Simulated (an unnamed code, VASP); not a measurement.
**PtSe2: VASP beside the unnamed code**

Aim: how closely do two programs agree when they are given the same cell, functional and k mesh? The cell is taken from a series of runs on this material, whose earlier steps may have relaxed, scaled, displaced or heated it; both programs get it as it stands.

Main program and level: unnamed code; plane waves, with VASP 6.6.1 beside it; PBE.

## Step 1: The structure

The cell holds 3 atoms: 1 Pt and 2 Se. Cell: a = 3.936 Å, b = 3.936 Å, c = 29.927 Å, α = 90.0°, β = 90.0°, γ = 120.0°. Vacuum lies along c.

## Step 2: VASP: zone-centre phonons, PBE

Second derivatives magnify differences that forces hide, and they need a tight electronic threshold.

Lines of VASP's logs that name or quote its potential files are left out.

INCAR reads:

```
SYSTEM = PtSe2
PREC = Accurate
ENCUT = 500
EDIFF = 1E-08
NELM = 120
ISMEAR = 0
SIGMA = 0.01
LREAL = .FALSE.
ALGO = Normal
GGA = PE
NBANDS = 17
LASPH = .TRUE.
LORBIT = 11
LWAVE = .FALSE.
LCHARG = .FALSE.
ISIF = 2
IBRION = 8
GGA_COMPAT = .FALSE.
EFERMI = MIDGAP
NELMDL = -8
KPAR = 2
```

POSCAR reads:

```
PtSe2
1.0
    3.9355632511      0.0000000000      0.0000000000
   -1.9677816256      3.4082977536      0.0000000000
    0.0000000000      0.0000000000     29.9272000000
Pt Se
1 2
Direct
    0.0000000000      0.0000000000      0.3341441899
    0.3333333333      0.6666666667      0.3744966084
    0.6666666667      0.3333333333      0.2937917714
```

KPOINTS reads:

```
Automatic mesh
0
Gamma
9 9 1
0 0 0
```

PAW data sets: Pt and Se (PBE family, release 64).

Started as:

```sh
mpirun -np 2 vasp_std
```

Numbers of over 12 decimals in the logs are rounded to 6 here.

The log of the run:

```text
[banner, memory and clock lines left out]
running    2 mpi-ranks, on    1 nodes
 distrk:  each k-point on    1 cores,    2 groups
 distr:  one band on    1 cores,    1 groups

 POSCAR found type information on POSCAR PtSe
 POSCAR found :  2 types and       3 ions
 LDA part: xc-table for (Slater+PW92), standard interpolation
 POSCAR, INCAR and KPOINTS ok, starting setup
 FFT: planning ... GRIDC
 FFT: planning ... GRID_SOFT
 FFT: planning ... GRID
 WAVECAR not read
 entering main loop
       N       E                     dE             d eps       ncg     rms          rms(c)
DAV:   1     0.172313696849E+03    0.17231E+03   -0.64321E+03   408   0.859E+02
DAV:   2     0.606216500021E+01   -0.16625E+03   -0.15870E+03   728   0.152E+02
DAV:   3    -0.146626921860E+02   -0.20725E+02   -0.20618E+02   519   0.691E+01
DAV:   4    -0.149810067160E+02   -0.31831E+00   -0.31774E+00   556   0.104E+01
DAV:   5    -0.149867867277E+02   -0.57800E-02   -0.57719E-02   574   0.126E+00
DAV:   6    -0.149869526335E+02   -0.16591E-03   -0.16589E-03   575   0.188E-01
DAV:   7    -0.149869619302E+02   -0.92967E-05   -0.92966E-05   613   0.384E-02
DAV:   8    -0.149869621226E+02   -0.19245E-06   -0.19240E-06   583   0.397E-03    0.106E+01
DAV:   9    -0.144176729424E+02    0.56929E+00   -0.57883E+00   499   0.211E+01    0.656E+00
DAV:  10    -0.141672241432E+02    0.25045E+00   -0.15087E+00   457   0.116E+01    0.290E+00
DAV:  11    -0.141393501396E+02    0.27874E-01   -0.10437E-01   539   0.246E+00    0.769E-01
DAV:  12    -0.141328618041E+02    0.64883E-02   -0.23899E-02   573   0.137E+00    0.196E-01
DAV:  13    -0.141330790494E+02   -0.21725E-03   -0.23023E-03   552   0.290E-01    0.102E-01
DAV:  14    -0.141331686833E+02   -0.89634E-04   -0.19463E-04   560   0.122E-01    0.397E-02
[...]
DAV:  22    -0.141332533927E+02   -0.99310E-06   -0.73798E-09   444   0.385E-04    0.133E-04
DAV:  23    -0.141332548111E+02   -0.14183E-05   -0.36470E-08   433   0.506E-04    0.870E-05
DAV:  24    -0.141332551180E+02   -0.30695E-06   -0.29638E-09   451   0.173E-04    0.356E-05
DAV:  25    -0.141332553756E+02   -0.25759E-06   -0.20971E-09   441   0.141E-04    0.373E-05
DAV:  26    -0.141332555081E+02   -0.13254E-06   -0.17272E-10   397   0.939E-05    0.217E-05
DAV:  27    -0.141332555702E+02   -0.62021E-07    0.44982E-10   420   0.526E-05    0.115E-05
DAV:  28    -0.141332555829E+02   -0.12777E-07    0.93586E-10   384   0.195E-05    0.717E-06
DAV:  29    -0.141332555878E+02   -0.49029E-08    0.97003E-10   402   0.136E-05
   1 F= -.14133256E+02 E0= -.14133256E+02  d E =0.000000E+00
 Linear response reoptimize wavefunctions to high precision
DAV:   1    -0.141332555900E+02   -0.21880E-08    0.97341E-10   407   0.731E-06
DAV:   2    -0.141332555900E+02    0.16371E-10    0.97899E-10   453   0.165E-06
 Linear response DOF=           4
 Linear response progress:
  Degree of freedom:   1/  4
       N       E                     dE             d eps       ncg     rms          rms(c)
RMM:   1    -0.254195868924E+00   -0.25420E+00   -0.25210E-01  1526   0.330E+00
RMM:   2    -0.248176044795E+00    0.60198E-02   -0.73835E-03  1317   0.516E-01    0.199E-01
RMM:   3    -0.248022413074E+00    0.15363E-03   -0.39997E-04  1286   0.121E-01    0.121E-01
RMM:   4    -0.248492397598E+00   -0.46998E-03   -0.63982E-04  1339   0.140E-01    0.208E-02
RMM:   5    -0.248469606951E+00    0.22791E-04   -0.36203E-05  1348   0.369E-02    0.962E-03
RMM:   6    -0.248468618203E+00    0.98875E-06   -0.11101E-05  1400   0.177E-02    0.180E-03
RMM:   7    -0.248457117777E+00    0.11500E-04   -0.13971E-06  1430   0.649E-03    0.112E-03
RMM:   8    -0.248449855280E+00    0.72625E-05   -0.31747E-07  1419   0.184E-03    0.257E-04
RMM:   9    -0.248447458852E+00    0.23964E-05   -0.30807E-07  1511   0.755E-04    0.188E-04
RMM:  10    -0.248448010123E+00   -0.55127E-06   -0.33089E-07  1461   0.476E-04    0.381E-05
RMM:  11    -0.248448343606E+00   -0.33348E-06   -0.17761E-07  1511   0.116E-04    0.158E-05
RMM:  12    -0.248448476430E+00   -0.13282E-06   -0.64804E-08  1496   0.395E-05    0.226E-06
RMM:  13    -0.248448479860E+00   -0.34300E-08   -0.50524E-08  1572   0.130E-05    0.256E-06
 first order change of Fermi-energy   0.30042E-03
 force on displaced ion       1 direction 1 : -10.751   0.000   0.000
 Linear response progress:
  Degree of freedom:   2/  4
       N       E                     dE             d eps       ncg     rms          rms(c)
RMM:   1    -0.288502971435E+00   -0.28850E+00   -0.25669E-01   740   0.330E+00
RMM:   2    -0.282706851023E+00    0.57961E-02   -0.72686E-03   642   0.542E-01    0.210E-01
RMM:   3    -0.282406385439E+00    0.30047E-03   -0.77985E-04   636   0.159E-01    0.121E-01
RMM:   4    -0.282857194098E+00   -0.45081E-03   -0.91924E-04   709   0.162E-01    0.310E-02
RMM:   5    -0.282882346656E+00   -0.25153E-04   -0.35742E-05   701   0.367E-02    0.171E-02
RMM:   6    -0.282852434626E+00    0.29912E-04   -0.43437E-05   681   0.329E-02    0.511E-03
RMM:   7    -0.282852820350E+00   -0.38572E-06   -0.57519E-06   700   0.129E-02    0.210E-03
RMM:   8    -0.282822184630E+00    0.30636E-04   -0.30438E-07   727   0.293E-03    0.361E-04
RMM:   9    -0.282824839340E+00   -0.26547E-05   -0.26610E-08   738   0.495E-04    0.193E-04
RMM:  10    -0.282823872252E+00    0.96709E-06   -0.40995E-08   735   0.367E-04    0.105E-04
RMM:  11    -0.282822771079E+00    0.11012E-05   -0.24851E-07   740   0.278E-04    0.876E-05
RMM:  12    -0.282823512970E+00   -0.74189E-06   -0.73211E-07   728   0.231E-04    0.315E-05
RMM:  13    -0.282824008217E+00   -0.49525E-06   -0.70699E-07   753   0.146E-04    0.271E-05
RMM:  14    -0.282823567991E+00    0.44023E-06   -0.40031E-07   753   0.101E-04    0.114E-05
RMM:  15    -0.282823607346E+00   -0.39355E-07   -0.47938E-08   779   0.448E-05    0.761E-06
RMM:  16    -0.282823631167E+00   -0.23820E-07   -0.89896E-09   788   0.536E-05    0.444E-06
RMM:  17    -0.282823606321E+00    0.24846E-07    0.33088E-08   776   0.268E-05    0.349E-06
RMM:  18    -0.282823619001E+00   -0.12681E-07    0.28258E-09   778   0.201E-05    0.931E-07
RMM:  19    -0.282823632026E+00   -0.13024E-07    0.83060E-09   690   0.848E-06    0.528E-07
RMM:  20    -0.282823629018E+00    0.30080E-08    0.18125E-08   686   0.834E-06    0.372E-07
 first order change of Fermi-energy   0.98658E-03
 force on displaced ion       1 direction 3 :   0.000   0.000 -14.522
 Linear response progress:
  Degree of freedom:   3/  4
       N       E                     dE             d eps       ncg     rms          rms(c)
RMM:   1    -0.775301864348E-01   -0.77530E-01    0.62995E-02  3340   0.149E+00
RMM:   2    -0.767102438085E-01    0.81994E-03   -0.22113E-03  2224   0.245E-01    0.103E-01
RMM:   3    -0.766665809085E-01    0.43663E-04   -0.96183E-05  2247   0.523E-02    0.591E-02
RMM:   4    -0.766798212209E-01   -0.13240E-04   -0.31659E-05  2398   0.368E-02    0.606E-03
RMM:   5    -0.766724122026E-01    0.74090E-05   -0.57567E-07  2487   0.613E-03    0.204E-03
RMM:   6    -0.766679351283E-01    0.44771E-05   -0.22933E-07  2498   0.225E-03    0.401E-04
RMM:   7    -0.766686022237E-01   -0.66710E-06   -0.23390E-08  2510   0.660E-04    0.147E-04
RMM:   8    -0.766687620031E-01   -0.15978E-06   -0.46176E-08  2543   0.238E-04    0.647E-05
RMM:   9    -0.766687447972E-01    0.17206E-07   -0.44449E-08  2536   0.873E-05    0.333E-05
RMM:  10    -0.766687230850E-01    0.21712E-07   -0.10677E-08  2474   0.779E-05    0.650E-06
RMM:  11    -0.766687438666E-01   -0.20782E-07   -0.32959E-08  2645   0.179E-05    0.395E-06
RMM:  12    -0.766687607013E-01   -0.16835E-07   -0.72231E-09  2494   0.111E-05    0.157E-06
RMM:  13    -0.766687666824E-01   -0.59811E-08   -0.88910E-09  2430   0.878E-06    0.402E-07
 first order change of Fermi-energy   0.25614E-03
 force on displaced ion       2 direction 1 :  -6.454  -0.000   0.002
 Linear response progress:
  Degree of freedom:   4/  4
       N       E                     dE             d eps       ncg     rms          rms(c)
RMM:   1    -0.110737426355E+00   -0.11074E+00    0.51890E-02   929   0.142E+00
RMM:   2    -0.109862898785E+00    0.87453E-03   -0.21555E-03   651   0.240E-01    0.134E-01
RMM:   3    -0.109673962630E+00    0.18894E-03   -0.16408E-04   687   0.563E-02    0.842E-02
RMM:   4    -0.109556814206E+00    0.11715E-03   -0.89626E-05   717   0.537E-02    0.151E-02
RMM:   5    -0.109582920320E+00   -0.26106E-04   -0.11712E-05   718   0.197E-02    0.783E-03
RMM:   6    -0.109606145360E+00   -0.23225E-04   -0.14374E-06   729   0.551E-03    0.245E-03
RMM:   7    -0.109615434432E+00   -0.92891E-05   -0.27931E-07   739   0.236E-03    0.797E-04
RMM:   8    -0.109614921872E+00    0.51256E-06    0.12250E-08   734   0.988E-04    0.354E-04
RMM:   9    -0.109616323820E+00   -0.14019E-05   -0.80709E-09   738   0.523E-04    0.216E-04
RMM:  10    -0.109619518417E+00   -0.31946E-05   -0.23004E-08   725   0.446E-04    0.149E-04
RMM:  11    -0.109621972311E+00   -0.24539E-05    0.27507E-09   744   0.433E-04    0.696E-05
RMM:  12    -0.109622872300E+00   -0.89999E-06   -0.74128E-08   774   0.279E-04    0.353E-05
RMM:  13    -0.109623031433E+00   -0.15913E-06    0.19371E-07   765   0.150E-04    0.205E-05
RMM:  14    -0.109623113791E+00   -0.82358E-07   -0.73917E-09   787   0.993E-05    0.114E-05
RMM:  15    -0.109623150983E+00   -0.37192E-07   -0.87866E-08   789   0.652E-05    0.578E-06
RMM:  16    -0.109623158776E+00   -0.77924E-08   -0.77675E-08   778   0.368E-05    0.306E-06
 first order change of Fermi-energy  -0.57788E+00
 force on displaced ion       2 direction 3 :  -0.000   0.000  -8.441
 Linear response finished
```

Parts of OUTCAR (step 2):

```text
ion  position               nearest neighbor table
   1  0.000  0.000  0.334-   2 2.57   3 2.57   2 2.57   3 2.57   3 2.57   2 2.57
   2  0.333  0.667  0.374-   1 2.57   1 2.57   1 2.57
   3  0.667  0.333  0.294-   1 2.57   1 2.57   1 2.57

  LATTYP: Found a hexagonal cell.
 ALAT       =     3.9355632511
 C/A-ratio  =     7.6042990776

 Subroutine GETGRP returns: Found 12 space group operations
 (whereof  6 operations were pure point group operations)

The static configuration has the point symmetry C_3v.
 The point group associated with its full space group is D_3d.

 Found     12 irreducible k-points:

   k-points           NKPTS =     12   k-points in BZ     NKDIM =     12   number of bands    NBANDS=     17

   dimension x,y,z NGX =    30 NGY =   30 NGZ =  224
   dimension x,y,z NGXF=    60 NGYF=   60 NGZF=  448

   ENCUT  =  500.0 eV  36.75 Ry    6.06 a.u.   7.18  7.18 54.56*2*pi/ulx,y,z

   NELECT =      22.0000    total number of electrons

 k-points in reciprocal lattice and weights: Automatic mesh
   0.00000000  0.00000000  0.00000000       0.012
   0.11111111  0.00000000  0.00000000       0.074
   0.22222222  0.00000000  0.00000000       0.074
   0.33333333 -0.00000000  0.00000000       0.074
   0.44444444  0.00000000  0.00000000       0.074
   0.11111111  0.11111111  0.00000000       0.074
   0.22222222  0.11111111  0.00000000       0.148
   0.33333333  0.11111111  0.00000000       0.148
   0.44444444  0.11111111  0.00000000       0.074
   0.22222222  0.22222222  0.00000000       0.074
   0.33333333  0.22222222  0.00000000       0.148
   0.33333333  0.33333333  0.00000000       0.025

 average (electrostatic) potential at core
       1 -78.0734       2 -62.1888       3 -62.1888

  Total       -3.2939879     -3.2939879     -0.0198432      0.0000000      0.0000000      0.0000000
  in kB      -13.1468611    -13.1468611     -0.0791977      0.0000000      0.0000000      0.0000000
  external PRESSURE =      -8.7909733 kB  Pullay stress =       0.0000000 kB

  energy-cutoff  :      500.00
  volume of cell :      401.43
      direct lattice vectors                 reciprocal lattice vectors
     3.935563251  0.000000000  0.000000000     0.254093236  0.146700798  0.000000000
    -1.967781626  3.408297754  0.000000000     0.000000000  0.293401596  0.000000000
     0.000000000  0.000000000 29.927200000     0.000000000  0.000000000  0.033414419

 POSITION                                       TOTAL-FORCE (eV/Angst)
 -----------------------------------------------------------------------------------
      0.00000      0.00000     10.00000         0.000000      0.000000      0.000000
     -0.00000      2.27220     11.20763         0.000000      0.000000     -0.002448
      1.96778      1.13610      8.79237        -0.000000      0.000000      0.002448
 -----------------------------------------------------------------------------------
    total drift:                                0.000000     -0.000000     -0.000030

 Eigenvectors and eigenvalues of the dynamical matrix
 ----------------------------------------------------

   1 f  =    6.375166 THz    40.056349 2PiTHz  212.652644 cm-1    26.365556 meV
             X         Y         Z           dx          dy          dz
      0.000000  0.000000 10.000000    -0.000000    0.000000   -0.669066
     -0.000000  2.272199 11.207635     0.000000   -0.000000    0.525524
      1.967782  1.136099  8.792365     0.000000   -0.000000    0.525524

   2 f  =    5.483555 THz    34.454194 2PiTHz  182.911717 cm-1    22.678152 meV
             X         Y         Z           dx          dy          dz
      0.000000  0.000000 10.000000    -0.622082    0.246869    0.000000
     -0.000000  2.272199 11.207635     0.488343   -0.193796    0.000000
      1.967782  1.136099  8.792365     0.488343   -0.193796   -0.000000

   3 f  =    5.483555 THz    34.454194 2PiTHz  182.911717 cm-1    22.678152 meV
             X         Y         Z           dx          dy          dz
      0.000000  0.000000 10.000000    -0.246869   -0.622082    0.000000
     -0.000000  2.272199 11.207635     0.193796    0.488343    0.000000
      1.967782  1.136099  8.792365     0.193796    0.488343   -0.000000

   4 f  =    5.459150 THz    34.300853 2PiTHz  182.097655 cm-1    22.577222 meV
             X         Y         Z           dx          dy          dz
      0.000000  0.000000 10.000000     0.000000    0.000000   -0.000000
     -0.000000  2.272199 11.207635    -0.000000   -0.000000    0.707107
      1.967782  1.136099  8.792365    -0.000000   -0.000000   -0.707107

   5 f  =    4.832564 THz    30.363894 2PiTHz  161.196979 cm-1    19.985869 meV
             X         Y         Z           dx          dy          dz
      0.000000  0.000000 10.000000    -0.000000    0.000000   -0.000000
     -0.000000  2.272199 11.207635     0.657244   -0.260827    0.000000
      1.967782  1.136099  8.792365    -0.657244    0.260827   -0.000000

   6 f  =    4.832564 THz    30.363894 2PiTHz  161.196979 cm-1    19.985869 meV
             X         Y         Z           dx          dy          dz
      0.000000  0.000000 10.000000    -0.000000    0.000000    0.000000
     -0.000000  2.272199 11.207635    -0.260827   -0.657244   -0.000000
      1.967782  1.136099  8.792365     0.260827    0.657244    0.000000

   7 f/i=    0.001819 THz     0.011429 2PiTHz    0.060673 cm-1     0.007522 meV
             X         Y         Z           dx          dy          dz
      0.000000  0.000000 10.000000    -0.000000   -0.000000   -0.743203
     -0.000000  2.272199 11.207635    -0.000000   -0.000000   -0.473101
      1.967782  1.136099  8.792365    -0.000000   -0.000000   -0.473101

   8 f/i=    0.003111 THz     0.019550 2PiTHz    0.103787 cm-1     0.012868 meV
             X         Y         Z           dx          dy          dz
      0.000000  0.000000 10.000000    -0.601515    0.436177    0.000000
     -0.000000  2.272199 11.207635    -0.383124    0.277815    0.000000
      1.967782  1.136099  8.792365    -0.383124    0.277815    0.000000

   9 f/i=    0.003111 THz     0.019550 2PiTHz    0.103787 cm-1     0.012868 meV
             X         Y         Z           dx          dy          dz
      0.000000  0.000000 10.000000    -0.436177   -0.601515    0.000000
     -0.000000  2.272199 11.207635    -0.277815   -0.383124    0.000000
      1.967782  1.136099  8.792365    -0.277815   -0.383124    0.000000

 ELASTIC MODULI CONTR FROM IONIC RELAXATION (kBar)
 Direction    XX          YY          ZZ          XY          YZ          ZX
 --------------------------------------------------------------------------------
 XX         -94.6045    -71.0692    -96.3159      0.0000     32.9602     -0.0000
 YY         -71.0692    -94.6045    -96.3159      0.0000    -32.9602      0.0000
 ZZ         -96.3159    -96.3159   -111.9881      0.0000     -0.0000     -0.0000
 XY           0.0000      0.0000      0.0000    -11.7676      0.0000     30.5402
 YZ          32.9602    -32.9602     -0.0000      0.0000    -92.3189      0.0000
 ZX          -0.0000      0.0000     -0.0000     30.5402      0.0000    -79.2600
 --------------------------------------------------------------------------------
```

(Continued in part 2 of 2.)

[Lines on the potential files, build, host, timing and source positions are cut from VASP's logs without a mark.]

[Logs are printed without paths, hosts, clocks, repeated set-up lines and the standing remarks that a program may print on its own settings, such as how far it seeks lower states.]

[Hosts, paths, dates, database ids (printed as entryN), source tags and the programs' standing remarks are cut or masked in the printed files.]

[VASP runs that did not converge can be left out without a line of their own.]
